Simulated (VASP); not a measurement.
# Cd2SeO (P-4m2) in VASP: notebook, part 2 of 2

VASP 6.6.1.

## Step 3: Single point, PBE

File INCAR:

```
PREC = Accurate
ENCUT = 600
EDIFF = 1E-6
ISMEAR = -1
SIGMA = 0.02
LREAL = False
LASPH = True
NELM = 120
ALGO = Normal
ISIF = 2
LWAVE = False
LCHARG = False
GGA = PE
NBANDS = 26
GGA_COMPAT = False
```

File KPOINTS:

```
Automatic mesh
0
Gamma
  4 4 4
```

File POSCAR:

```
Cd2SeO
1.0
    4.0169407250      0.0000000000      0.0000000000
    0.0000000000      4.0169407250      0.0000000000
    0.0000000000      0.0000000000      5.3610941230
O Cd Se
1 2 1
Direct
    0.0000000000      0.0000000000      0.0000000000
    0.0000000000      0.5000000000      0.8125683485
    0.5000000000      0.0000000000      0.1874316515
    0.5000000000      0.5000000000      0.5000000000
```

Potentials or basis: VASP PAW PBE potentials, release 64 (O, Cd, Se).

The run is started by

```
$ cat potpaw_PBE.64/O/POTCAR potpaw_PBE.64/Cd/POTCAR potpaw_PBE.64/Se/POTCAR > POTCAR
$ mpirun -np 1 vasp_std > vasp.out
```

OUTCAR:

```text
PREC = Accurate
   ENCUT = 600
   EDIFF = 1E-6
   ISMEAR = -1
   LREAL = False
   LASPH = True
   NELM = 120
   ISIF = 2
   GGA = PE

 ion  position               nearest neighbor table
   1  0.000  0.000  0.000-   2 2.25   3 2.25   2 2.25   3 2.25
   2  0.000  0.500  0.813-   1 2.25   1 2.25   4 2.62   4 2.62   3 3.48   3 3.48   3 3.48   3 3.48

   3  0.500  0.000  0.187-   1 2.25   1 2.25   4 2.62   4 2.62   2 3.48   2 3.48   2 3.48   2 3.48

   4  0.500  0.500  0.500-   2 2.62   3 2.62   3 2.62   2 2.62

  LATTYP: Found a simple tetragonal cell.
 ALAT       =     4.0169407250
 C/A-ratio  =     1.3346211682

  Lattice vectors:

 A1 = (   4.0169407250,   0.0000000000,   0.0000000000)
 A2 = (   0.0000000000,   4.0169407250,   0.0000000000)
 A3 = (   0.0000000000,   0.0000000000,   5.3610941230)

Analysis of symmetry for initial positions (statically):
=====================================================================
 Subroutine PRICEL returns:
 Original cell was already a primitive cell.

 Routine SETGRP: Setting up the symmetry group for a
 simple tetragonal supercell.

 Subroutine GETGRP returns: Found  8 space group operations
 (whereof  8 operations were pure point group operations)
 out of a pool of 16 trial point group operations.

The static configuration has the point symmetry D_2d.

Analysis of symmetry for dynamics (positions and initial velocities):
=====================================================================
 Subroutine PRICEL returns:
 Original cell was already a primitive cell.

 Routine SETGRP: Setting up the symmetry group for a
 simple tetragonal supercell.

 Subroutine GETGRP returns: Found  8 space group operations
 (whereof  8 operations were pure point group operations)
 out of a pool of 16 trial point group operations.

The dynamic configuration has the point symmetry D_2d.

 Subroutine INISYM returns: Found  8 space group operations
 (whereof  8 operations are pure point group operations),
 and found     1 'primitive' translations

----------------------------------------------------------------------------------------

                                     Primitive cell

  volume of cell :      86.5056

  direct lattice vectors                    reciprocal lattice vectors
     4.016940725  0.000000000  0.000000000     0.248945670  0.000000000  0.000000000
     0.000000000  4.016940725  0.000000000     0.000000000  0.248945670  0.000000000
     0.000000000  0.000000000  5.361094123     0.000000000  0.000000000  0.186529088

  length of vectors
     4.016940725  4.016940725  5.361094123     0.248945670  0.248945670  0.186529088

  position of ions in fractional coordinates (direct lattice)
     0.000000000  0.000000000  0.000000000
     0.000000000  0.500000000  0.812568349
     0.500000000  0.000000000  0.187431651
     0.500000000  0.500000000  0.500000000

  ion indices of the primitive-cell ions
   primitive index   ion index
                 1           1
                 2           2
                 3           3
                 4           4

----------------------------------------------------------------------------------------

 KPOINTS: Automatic mesh

Automatic generation of k-mesh.
 Grid dimensions read from file:
 generate k-points for:    4    4    4

 Generating k-lattice:

  Cartesian coordinates                     Fractional coordinates (reciprocal lattice)
     0.062236417  0.000000000  0.000000000     0.250000000  0.000000000  0.000000000
     0.000000000  0.062236417  0.000000000     0.000000000  0.250000000  0.000000000
     0.000000000  0.000000000  0.046632272     0.000000000  0.000000000  0.250000000

  Length of vectors
     0.062236417  0.062236417  0.046632272

  Shift w.r.t. Gamma in fractional coordinates (k-lattice)
     0.000000000  0.000000000  0.000000000

 Subroutine IBZKPT returns following result:
 ===========================================

 Found     18 irreducible k-points:

 Following reciprocal coordinates:
            Coordinates               Weight
  0.000000  0.000000  0.000000      1.000000
  0.250000  0.000000  0.000000      4.000000
  0.500000  0.000000  0.000000      2.000000
  0.250000  0.250000  0.000000      4.000000
  0.500000  0.250000  0.000000      4.000000
  0.500000  0.500000  0.000000      1.000000
[... 10 lines left out ...]
  0.500000  0.250000  0.500000      4.000000
  0.500000  0.500000  0.500000      1.000000
   k-points           NKPTS =     18   k-points in BZ     NKDIM =     18   number of bands    NBANDS=     26
   number of dos      NEDOS =    301   number of ions     NIONS =      4
   total plane-waves  NPLWV =  49152
   dimension x,y,z NGX =    32 NGY =   32 NGZ =   48
   dimension x,y,z NGXF=    64 NGYF=   64 NGZF=   96
   ions per type =               1   2   1
   NGX,Y,Z   is equivalent  to a cutoff of  13.24, 13.24, 14.88 a.u.
   NGXF,Y,Z  is equivalent  to a cutoff of  26.49, 26.49, 29.77 a.u.
 SYSTEM =  unknown system
   PREC   = accura    normal or accurate (medium, high low for compatibility)
   ISTART =      0    job   : 0-new  1-cont  2-samecut
   ICHARG =      2    charge: 1-file 2-atom 10-const
   ISPIN  =      1    spin polarized calculation?
   LNONCOLLINEAR =      F non collinear calculations
   LSORBIT =      F    spin-orbit coupling
   LASPH  =      T    aspherical Exc in radial PAW
   ENCUT  =  600.0 eV  44.10 Ry    6.64 a.u.   8.02  8.02 10.71*2*pi/ulx,y,z
   NELM   =    120;   NELMIN=  2; NELMDL= -5     # of ELM steps
   EDIFF  = 0.1E-05   stopping-criterion for ELM
   LREAL  =      F    real-space projection
   EDIFFG = 0.1E-04   stopping-criterion for IOM
   NSW    =      0    number of steps for IOM
   IBRION =     -1    ionic relax: 0-MD 1-quasi-New 2-CG
   NFREE  =      0    steps in history (QN), initial steepest desc. (CG)
   ISIF   =      2    stress and relaxation
   ISYM   =      2    0-nonsym 1-usesym 2-fastsym
   POTIM  = 0.5000    time-step for ionic-motion
   TEBEG  =    0.0;   TEEND  =   0.0 temperature during run
   PSTRESS=    0.0 pullay stress
   NELECT =      36.0000    total number of electrons
   NUPDOWN=      -1.0000    fix difference up-down
   EMIN   =  10.00;   EMAX   =-10.00  energy-range for DOS
   EFERMI =   0.00;   METHOD = LEGACY
   ISMEAR =    -1;   SIGMA  =   0.02  broadening in eV -4-tet -1-fermi 0-gaus
   EFERMI_NEDOS =   21; number of points for ismear=-14 and -15
   IALGO  =     38    algorithm
   IMIX   =      4    mixing-type and parameters
     AMIX     =   0.40;   BMIX     =  1.00
     AMIX_MAG =   1.60;   BMIX_MAG =  1.00
  volume/ion in A,a.u.               =      21.63       145.94
  Fermi-wavevector in a.u.,A,eV,Ry     =   1.222252  2.309722 20.325757  1.493901
  Thomas-Fermi vector in A             =   2.357406
   LORBIT       =      0    0 simple, 1 ext, 2 COOP (PROOUT), +10 PAW based schemes
   GGA     = PE    functional components
   LHFCALC =     F    Hartree Fock is set to
   AEXX    =    0.0000 exact exchange contribution
   IVDW    =     0    specifies the selected vdW correction
   LEPSILON=     F    determine dielectric tensor
   LRPA    =     F    only Hartree local field effects (RPA)
 non-spin polarized calculation
  energy-cutoff  :      600.00
  volume of cell :       86.51
 maximum number of plane-waves:      2920
   NGX = 17   NGY = 17   NGZ = 21

 number of electron      36.0000005 magnetization

 Free energy of the ion-electron system (eV)
  ---------------------------------------------------
  ext. energy  EPLUGINS =         0.00000000
  ---------------------------------------------------
  free energy    TOTEN  =       -12.77195904 eV

  energy without entropy =      -12.77035363  energy(sigma->0) =      -12.77115634

 E-fermi :   1.0341     XC(G=0):  -9.5498

 val. band max:        1.0229100881   @ k =   0.0000   0.0000   0.0000
 cond. band min:       2.2278626646   @ k =   0.0000   0.0000   0.2500
 fundamental gap:      1.2049525765
 Fermi energy:         1.0341174173

 k-point     1 :       0.0000    0.0000    0.0000
  band No.  band energies     occupation
      1     -15.9721      2.00000
      2     -11.2998      2.00000
      3      -6.7451      2.00000
      4      -6.7451      2.00000
      5      -6.6105      2.00000
      6      -6.5853      2.00000
[... 18 lines left out ...]
     25      10.4214      0.00000
     26      11.0268      0.00000
[... 470 lines left out ...]
      4      -6.5744      2.00000
      5      -6.5744      2.00000
      6      -6.2197      2.00000
[... 18 lines left out ...]
     25      10.9690      0.00000
     26      10.9690      0.00000

------------------------ aborting loop because EDIFF is reached ----------------------------------------

  FORCE on cell =-STRESS in cart. coord.  units (eV):
  Direction    XX          YY          ZZ          XY          YZ          ZX
  --------------------------------------------------------------------------------------
  -------------------------------------------------------------------------------------
  Total        1.6676949      1.6676949      1.4745128      0.0000000      0.0000000     -0.0000000
  in kB       30.8875098     30.8875098     27.3095688      0.0000000      0.0000000     -0.0000000
  external PRESSURE =      29.6948628 kB  Pullay stress =       0.0000000 kB

 VOLUME and BASIS-vectors are now :
 -----------------------------------------------------------------------------
  energy-cutoff  :      600.00
  volume of cell :       86.51
      direct lattice vectors                 reciprocal lattice vectors
     4.016940725  0.000000000  0.000000000     0.248945670  0.000000000  0.000000000
     0.000000000  4.016940725  0.000000000     0.000000000  0.248945670  0.000000000
     0.000000000  0.000000000  5.361094123     0.000000000  0.000000000  0.186529088

 POSITION                                       TOTAL-FORCE (eV/Angst)
 -----------------------------------------------------------------------------------
      0.00000      0.00000      0.00000        -0.000000      0.000000      0.000000
      0.00000      2.00847      4.35626        -0.000000      0.000000     -0.109072
      2.00847      0.00000      1.00484         0.000000      0.000000      0.109072
      2.00847      2.00847      2.68055        -0.000000     -0.000000      0.000000
 -----------------------------------------------------------------------------------
    total drift:                                0.000000      0.000000      0.000000

  FREE ENERGIE OF THE ION-ELECTRON SYSTEM (eV)
  ---------------------------------------------------
  free  energy   TOTEN  =       -12.7719590448 eV

  energy  without entropy=      -12.7703536329  energy(sigma->0) =      -12.77115634
```

OSZICAR:

```text
N       E                     dE             d eps       ncg     rms          rms(c)
DAV:   1     0.270400948455E+03    0.27040E+03   -0.19248E+04   936   0.146E+03
DAV:   2    -0.401576896828E+00   -0.27080E+03   -0.25837E+03  1000   0.346E+02
DAV:   3    -0.153504004341E+02   -0.14949E+02   -0.14795E+02  1108   0.815E+01
DAV:   4    -0.154754265627E+02   -0.12503E+00   -0.12487E+00  1008   0.691E+00
DAV:   5    -0.154759546877E+02   -0.52812E-03   -0.52808E-03  1052   0.449E-01    0.129E+01
DAV:   6    -0.129562538756E+02    0.25197E+01   -0.83071E+00  1142   0.342E+01    0.976E+00
DAV:   7    -0.128113758949E+02    0.14488E+00   -0.27147E+00   960   0.104E+01    0.589E+00
DAV:   8    -0.127729901476E+02    0.38386E-01   -0.28133E-01   976   0.329E+00    0.117E+00
DAV:   9    -0.127717017851E+02    0.12884E-02   -0.20176E-02  1106   0.104E+00    0.236E-01
DAV:  10    -0.127717331181E+02   -0.31333E-04   -0.42828E-03   966   0.410E-01    0.909E-02
DAV:  11    -0.127719124034E+02   -0.17929E-03   -0.23129E-04   984   0.126E-01    0.328E-02
DAV:  12    -0.127719586690E+02   -0.46266E-04   -0.64630E-05   994   0.593E-02    0.204E-02
DAV:  13    -0.127719590448E+02   -0.37574E-06   -0.30516E-06   914   0.103E-02
   1 F= -.12771959E+02 E0= -.12771156E+02  d E =-.160541E-02
```

Run time: 30 s. Hardware: 1 thread of Intel Xeon 8481C, shared host; peak memory 0.24 GiB.

Results:

```yaml
Free_energy: -12.7720 eV
Pressure: 3.0 GPa
Largest_force: 0.109 eV/Å
Band_gap_on_the_k_mesh: zero (filled and empty bands touch)
```

Forces in eV/Å, atoms in the order of the input:
```
O    0.000  0.000  0.000
Cd   0.000  0.000 -0.109
Cd   0.000  0.000  0.109
Se   0.000  0.000  0.000
```

Stress tensor (GPa, compression positive):
```
3.09 0.00 0.00
0.00 3.09 0.00
0.00 0.00 2.73
```

Levels at points of the mesh, in eV from the Fermi level:
```csv
k point,band 15,band 16,band 17,band 18,band 19,band 20,band 21,band 22
"(0.00, 0.00, 0.00)",-2.32,-0.51,-0.27,-0.01,-0.01,4.20,4.93,8.28
"(0.50, 0.00, 0.00)",-2.01,-1.75,-1.72,-0.15,3.12,3.61,5.55,5.84
"(0.50, 0.50, 0.00)",-2.18,-1.71,-1.71,-1.42,2.79,3.92,5.08,5.08
"(0.00, 0.00, 0.50)",-1.97,-1.70,-0.31,-0.31,2.65,3.60,5.52,6.22
"(0.50, 0.00, 0.50)",-1.71,-0.89,-0.86,-0.07,1.62,4.28,5.46,7.45
"(0.50, 0.50, 0.50)",-2.60,-2.33,-2.10,-2.10,4.53,4.53,5.23,6.24
```

Caveat: the k points lie up to 0.39 Å⁻¹ apart; semilocal functionals underestimate gaps, and a narrow one can read as zero.

The gap in the log of VASP goes by the Fermi energy; the results here count the filled bands.